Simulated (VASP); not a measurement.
**Input and output of a VASP PBE single-point calculation on KH (distorted rocksalt)**

INCAR

```
LASPH = .TRUE.
ISIF = 2
LCHARG = .TRUE.
PREC = Accurate
EDIFF = 1E-7
LREAL = .FALSE.
NBANDS = 12
LELF = .TRUE.
ENCUT = 520
NELM = 120
LWAVE = .FALSE.
GGA = PE
IBRION = -1
ISMEAR = -1
SIGMA = 0.02
NSW = 0
```

KPOINTS

```
KPOINTS created by Atomic Simulation Environment
0
Gamma
6 6 6
0 0 0
```

POSCAR

```
K  H
 1.0000000000000000
     0.0015000000000000    2.7898999999999998    2.9125000000000001
     2.8513999999999999    0.0073000000000000    2.9066000000000001
     2.8632000000000000    2.7957999999999998   -0.0044000000000000
 K   H
   1   1
Cartesian
  2.8321971700000002  2.7580829899999997  0.0308776700000000
  2.8491007600000002  2.8963385399999999  2.9335990800000000
```

VASP ran with the recommended PBE PAW datasets (10 valence electrons in the cell).

Command

```
mpirun -np 1 vasp_std
```

OSZICAR

```
N       E                     dE             d eps       ncg     rms          rms(c)
DAV:   1     0.486271360842E+02    0.48627E+02   -0.45856E+03  2688   0.736E+02
DAV:   2    -0.356577903685E+01   -0.52193E+02   -0.50715E+02  3168   0.198E+02
DAV:   3    -0.538218168581E+01   -0.18164E+01   -0.18116E+01  3928   0.295E+01
DAV:   4    -0.545117909489E+01   -0.68997E-01   -0.68970E-01  3672   0.499E+00
DAV:   5    -0.545211803724E+01   -0.93894E-03   -0.93893E-03  3908   0.542E-01    0.424E+00
DAV:   6    -0.491754612064E+01    0.53457E+00   -0.43352E-01  3248   0.252E+00    0.299E+00
DAV:   7    -0.480135781160E+01    0.11619E+00   -0.42436E-01  3364   0.232E+00    0.133E+00
DAV:   8    -0.481490220574E+01   -0.13544E-01   -0.32266E-02  3132   0.101E+00    0.274E-01
DAV:   9    -0.481805636525E+01   -0.31542E-02   -0.61647E-03  3340   0.355E-01    0.212E-01
DAV:  10    -0.481801018117E+01    0.46184E-04   -0.25536E-04  3580   0.926E-02    0.524E-02
DAV:  11    -0.481802790072E+01   -0.17720E-04   -0.67303E-05  3236   0.316E-02    0.707E-03
DAV:  12    -0.481803240459E+01   -0.45039E-05   -0.96058E-06  3252   0.182E-02    0.338E-03
DAV:  13    -0.481803268803E+01   -0.28344E-06   -0.56805E-07  3284   0.467E-03    0.279E-03
DAV:  14    -0.481803255238E+01    0.13566E-06   -0.82806E-08  4088   0.193E-03    0.347E-04
DAV:  15    -0.481803254053E+01    0.11846E-07   -0.53041E-09  1824   0.437E-04
   1 F= -.48180325E+01 E0= -.48180325E+01  d E =-.292386E-12
```

From OUTCAR

```
k-points           NKPTS =    112   k-points in BZ     NKDIM =    112   number of bands    NBANDS=     12

   NELECT =      10.0000    total number of electrons

   dimension x,y,z NGX =    30 NGY =   30 NGZ =   30
   dimension x,y,z NGXF=    60 NGYF=   60 NGZF=   60

  energy-cutoff  :      520.00
  volume of cell :       46.40
      direct lattice vectors                 reciprocal lattice vectors
     0.001500000  2.789900000  2.912500000    -0.175142412  0.179634366  0.171365080
     2.851400000  0.007300000  2.906600000     0.175761803 -0.179728191  0.172072116
     2.863200000  2.795800000 -0.004400000     0.174313883  0.178893375 -0.171452738

 k-points in reciprocal lattice and weights: KPOINTS created by Atomic Simulation Env
   0.00000000  0.00000000  0.00000000       0.005
   0.16666667  0.00000000 -0.00000000       0.009
   0.33333333 -0.00000000 -0.00000000       0.009
   0.50000000  0.00000000 -0.00000000       0.005
   0.00000000  0.16666667  0.00000000       0.009
   0.16666667  0.16666667  0.00000000       0.009
   0.33333333  0.16666667 -0.00000000       0.009
   0.50000000  0.16666667 -0.00000000       0.009
   ...

 E-fermi :  -1.1353

 k-point     1 :       0.0000    0.0000    0.0000
  band No.  band energies     occupation
      1     -30.6880      2.00000
      2     -14.0597      2.00000
      3     -14.0461      2.00000
      4     -14.0302      2.00000
      5      -3.5216      2.00000
      6       5.9578      0.00000
      7       6.0463      0.00000
      8       6.0571      0.00000
      9       6.1713      0.00000
     10       7.4567      0.00000
     11       7.8231      0.00000
     12      11.1629      0.00000

 k-point     2 :       0.1667    0.0000   -0.0000
  band No.  band energies     occupation
      1     -30.6804      2.00000
      2     -14.1286      2.00000
      3     -14.0647      2.00000
      4     -14.0439      2.00000
      5      -3.1536      2.00000
      6       4.7221      0.00000
      7       5.9869      0.00000
      8       6.1058      0.00000
      9       6.3117      0.00000
     10       7.1892      0.00000
     11       7.4306      0.00000
     12      12.0260      0.00000

 k-point     3 :       0.3333   -0.0000   -0.0000
  band No.  band energies     occupation
      1     -30.6652      2.00000
      2     -14.2868      2.00000
      3     -14.0874      2.00000
      4     -14.0584      2.00000
      5      -2.2604      2.00000
      6       2.7768      0.00000
      7       5.6300      0.00000
      8       5.7901      0.00000
      9       6.5995      0.00000
     10       7.8753      0.00000
     11       7.9158      0.00000
     12      10.9363      0.00000

 k-point     4 :       0.5000    0.0000   -0.0000
  band No.  band energies     occupation
      1     -30.6576      2.00000
      2     -14.3634      2.00000
      3     -14.0985      2.00000
      4     -14.0653      2.00000
      5      -1.6354      2.00000
      6       1.7991      0.00000
      7       5.3683      0.00000
      8       5.5521      0.00000
      9       7.2094      0.00000
     10       8.5490      0.00000
     11       8.7321      0.00000
     12       9.4619      0.00000

 k-point     5 :       0.0000    0.1667    0.0000
  band No.  band energies     occupation
      1     -30.6803      2.00000
      2     -14.1297      2.00000
      3     -14.0644      2.00000
      4     -14.0441      2.00000
      5      -3.1520      2.00000
      6       4.7479      0.00000
      7       5.9878      0.00000
      8       6.0804      0.00000
      9       6.3059      0.00000
     10       7.1759      0.00000
     11       7.4236      0.00000
     12      12.0564      0.00000

 k-point     6 :       0.1667    0.1667    0.0000
  band No.  band energies     occupation
      1     -30.6786      2.00000
      2     -14.1368      2.00000
      3     -14.0682      2.00000
      4     -14.0556      2.00000
      5      -3.0895      2.00000
      6       4.7027      0.00000
      7       5.2320      0.00000
      8       6.2894      0.00000
      9       6.3552      0.00000
     10       7.4501      0.00000
     11       8.0297      0.00000
     12      11.5644      0.00000

 k-point     7 :       0.3333    0.1667   -0.0000
  band No.  band energies     occupation
      1     -30.6664      2.00000
      2     -14.2392      2.00000
      3     -14.0978      2.00000
      4     -14.0796      2.00000
      5      -2.4683      2.00000
      6       3.4387      0.00000
      7       4.7085      0.00000
      8       6.2574      0.00000
      9       6.9967      0.00000
     10       7.6932      0.00000
     11       8.2720      0.00000
     12      11.0474      0.00000

 k-point     8 :       0.5000    0.1667   -0.0000
  band No.  band energies     occupation
      1     -30.6558      2.00000
      2     -14.3252      2.00000
      3     -14.1383      2.00000
      4     -14.0836      2.00000
      5      -1.7631      2.00000
      6       2.3371      0.00000
      7       4.5741      0.00000
      8       5.8857      0.00000
      9       7.6155      0.00000
     10       8.6118      0.00000
     11       8.7707      0.00000
     12       9.2257      0.00000

 k-point     9 :      -0.3333    0.1667    0.0000
  band No.  band energies     occupation
      1     -30.6575      2.00000
      2     -14.3086      2.00000
      3     -14.1493      2.00000
      4     -14.0679      2.00000
      5      -1.8546      2.00000
      6       2.5693      0.00000
      7       4.4128      0.00000
      8       5.8639      0.00000
      9       7.6923      0.00000
     10       7.8406      0.00000
     11       9.0167      0.00000
     12       9.8896      0.00000

 k-point    10 :      -0.1667    0.1667    0.0000
  band No.  band energies     occupation
      1     -30.6698      2.00000
      2     -14.2101      2.00000
      3     -14.1139      2.00000
      4     -14.0489      2.00000
      5      -2.6099      2.00000
      6       3.9636      0.00000
      7       4.5979      0.00000
      8       6.3444      0.00000
      9       6.7475      0.00000
     10       7.2412      0.00000
     11       8.0195      0.00000
     12      11.5718      0.00000

 k-point    11 :       0.0000    0.3333    0.0000
  band No.  band energies     occupation
      1     -30.6649      2.00000
      2     -14.2888      2.00000
      3     -14.0874      2.00000
      4     -14.0593      2.00000
      5      -2.2549      2.00000
      6       2.7912      0.00000
      7       5.6019      0.00000
      8       5.7998      0.00000
      9       6.5782      0.00000
     10       7.8775      0.00000
     11       7.9054      0.00000
     12      10.9610      0.00000

 k-point    12 :       0.1667    0.3333    0.0000
  band No.  band energies     occupation
      1     -30.6662      2.00000
      2     -14.2418      2.00000
      3     -14.0966      2.00000
      4     -14.0800      2.00000
      5      -2.4644      2.00000
      6       3.4450      0.00000
      7       4.7056      0.00000
      8       6.2593      0.00000
      9       6.9845      0.00000
     10       7.6740      0.00000
     11       8.2699      0.00000
     12      11.0787      0.00000

 k-point    13 :       0.3333    0.3333   -0.0000
  band No.  band energies     occupation
      1     -30.6599      2.00000
      2     -14.2731      2.00000
      3     -14.1123      2.00000
      4     -14.1060      2.00000
      5      -2.3239      2.00000
      6       3.4884      0.00000
      7       4.2582      0.00000
      8       6.9949      0.00000
      9       7.0678      0.00000
     10       8.1351      0.00000
     11       8.5529      0.00000
     12      10.4738      0.00000

 k-point    14 :       0.5000    0.3333   -0.0000
  band No.  band energies     occupation
      1     -30.6524      2.00000
      2     -14.3033      2.00000
      3     -14.1621      2.00000
      4     -14.1174      2.00000
      5      -1.9728      2.00000
      6       3.3129      0.00000
      7       3.9300      0.00000
      8       6.8100      0.00000
      9       7.2084      0.00000
     10       8.7756      0.00000
     11       9.0233      0.00000
     12       9.3122      0.00000

 k-point    15 :      -0.3333    0.3333    0.0000
  band No.  band energies     occupation
      1     -30.6510      2.00000
      2     -14.2545      2.00000
      3     -14.2506      2.00000
      4     -14.0969      2.00000
      5      -1.7109      2.00000
      6       3.1240      0.00000
      7       3.5847      0.00000
      8       6.2548      0.00000
      9       7.6334      0.00000
     10       8.2273      0.00000
     11       8.7420      0.00000
     12       9.9897      0.00000

 ...

  Total       -0.0313743      0.2286070     -0.1404713     -0.0181456      0.0000729      0.0102755
  in kB       -1.0833851      7.8940209     -4.8506098     -0.6265841      0.0025165      0.3548214
  external PRESSURE =       0.6533420 kB  Pullay stress =       0.0000000 kB

 POSITION                                       TOTAL-FORCE (eV/Angst)
 -----------------------------------------------------------------------------------
      2.83220      2.75808      0.03088         0.014243      0.133335     -0.004094
      2.84910      2.89634      2.93360        -0.014243     -0.133335      0.004094
 -----------------------------------------------------------------------------------
    total drift:                               -0.000004      0.000048     -0.000082

  FREE ENERGIE OF THE ION-ELECTRON SYSTEM (eV)
  ---------------------------------------------------
  free  energy   TOTEN  =        -4.8180325405 eV

  energy  without entropy=       -4.8180325405  energy(sigma->0) =       -4.81803254
```

| Property | Result |
| --- | --- |
| gap between bands v and c on the k mesh | 3.42 eV |
| least direct gap on the k mesh | 3.43 eV |
| pressure | 0.1 GPa |
| largest force | 0.13 eV/Å |

Band v is the last that the valence electrons fill when counted band by band, and c is the next.

The run took about 67 s on one core of a shared host (Intel Xeon Platinum 8488C) and held 0.21 GiB at most.
